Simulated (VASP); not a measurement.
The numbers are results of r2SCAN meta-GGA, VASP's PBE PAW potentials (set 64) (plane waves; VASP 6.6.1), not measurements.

The input files of a VASP run:

### KPOINTS
```
Automatic mesh
0
Gamma
6 6 6
0 0 0
```

File POSCAR:
```
TlCl
1.0
  3.8400000000   0.0000000000   0.0000000000
  0.0000000000   3.8400000000   0.0000000000
  0.0000000000   0.0000000000   3.8400000000
Tl Cl
1 1
Cart
  0.0000000000   0.0000000000   0.0000000000
  1.9200000000   1.9200000000   1.9200000000
```

**INCAR**
```
# general
SYSTEM   =  TlCl
PREC     =  Accurate
ENCUT    =  400
LREAL    =  .FALSE.
LASPH    =  .TRUE.

# electronic loop
EDIFF    =  1E-6
NELM     =  100
ALGO     =  Normal
LMAXMIX  =  4
LMIXTAU  =  .TRUE.

# smearing
ISMEAR   =  0
SIGMA    =  0.05

# functional
METAGGA  =  R2SCAN

# ions
IBRION   =  2
NSW      =  60
ISIF     =  3
EDIFFG   =  -0.01

# output
LWAVE    =  .FALSE.
LCHARG   =  .FALSE.
```

POTCAR, in this order: Tl_d Cl (PBE.64 set). Program: vasp_std.

### Question
What will the output report for the number of irreducible k-points (NKPTS), number of bands (NBANDS), largest plane-wave count, number of space-group operations, FFT grid (NGX, NGY, NGZ)?

### Answer

```yaml
number of irreducible k-points (NKPTS): 20
number of bands (NBANDS): 14
largest_plane_wave_count: 1064
number_of_space_group_operations: 48
FFT grid (NGX, NGY, NGZ): 28 × 28 × 28
```

The compound is TlCl in the CsCl type structure. This run relaxes it. Symmetry was kept, so distortions that lower it aren't found.
